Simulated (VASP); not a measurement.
Set up this calculation in VASP 6.6.1, as the native input.

| Property | Result |
| --- | --- |
| Task | dielectric tensor |
| Functional | PBEsol |
| Potentials or basis | VASP PAW PBE potentials, release 64 (Nd_3, Sc_sv, O), 4f in core |
| Cutoff | 520 eV |
| k mesh | 3 × 2 × 3 |
| Occupations | gaussian, width 0.05 eV |
| Spin | no spin polarisation |
| Further INCAR settings | ALGO = Normal; EDIFF = 1e-08 |

The structure of NdScO3 lies in POSCAR:

```
NdScO3
1.0
    5.7752910000      0.0000000000      0.0000000000
    0.0000000000      7.9756050000      0.0000000000
    0.0000000000      0.0000000000      5.5464940000
Nd Sc O
4 4 12
Direct
    0.9424600000      0.2500000000      0.0164540000
    0.0575400000      0.7500000000      0.9835460000
    0.5575400000      0.7500000000      0.5164540000
    0.4424600000      0.2500000000      0.4835460000
    0.5000000000      0.0000000000      0.0000000000
    0.5000000000      0.5000000000      0.0000000000
    0.0000000000      0.0000000000      0.5000000000
    0.0000000000      0.5000000000      0.5000000000
    0.5411280000      0.2500000000      0.8894700000
    0.4588720000      0.7500000000      0.1105300000
    0.9588720000      0.7500000000      0.3894700000
    0.0411280000      0.2500000000      0.6105300000
    0.3001450000      0.9414380000      0.6985340000
    0.6998550000      0.4414390000      0.3014660000
    0.1998550000      0.0585620000      0.1985340000
    0.8001450000      0.5585620000      0.8014660000
    0.6998550000      0.0585620000      0.3014660000
    0.3001450000      0.5585620000      0.6985340000
    0.8001450000      0.9414380000      0.8014660000
    0.1998550000      0.4414390000      0.1985340000
```

The cell was built by a generator and needn't be a form met in nature.

One way to write it, as run:

INCAR

```
SYSTEM = NdScO3
ALGO = Normal
EDIFF = 1E-8
ENCUT = 520
GGA = PS
ISIF = 2
ISMEAR = 0
LASPH = .True.
LCHARG = .False.
LEPSILON = .True.
LREAL = .False.
LWAVE = .False.
NELM = 150
PREC = Accurate
SIGMA = 0.05
```

KPOINTS

```
k-points
0
Gamma
  3 2 3
  0 0 0
```

Potentials or basis: VASP PAW PBE potentials, release 64 (Nd_3, Sc_sv, O), 4f in core.

Launch:

```sh
$ cat potpaw_PBE.64/Nd_3/POTCAR potpaw_PBE.64/Sc_sv/POTCAR potpaw_PBE.64/O/POTCAR > POTCAR
$ mpirun -np 1 vasp_std > vasp.out
```

It gave:

| Quantity | Value |
| --- | --- |
| Band gap on the k mesh | 4.33 eV, direct |
| Electronic dielectric tensor (diagonal) | 5.03, 4.82, 5.07 |
| Born charges (mean of the diagonal) | Nd +3.98; Sc +4.07; O -2.71, -2.67 e |

Caveat: spin-orbit coupling is left out, which moves the levels of the heavy elements; an odd mesh through Γ misses points on the zone boundary, where band edges often lie; the 4f electrons are frozen in the core as for a trivalent ion, so they carry no moment and show no levels.

Run time: 46 min on 1 thread of Intel(R) Xeon(R) 6975P-C (Granite Rapids) (shared host), peak memory 0.76 GiB.
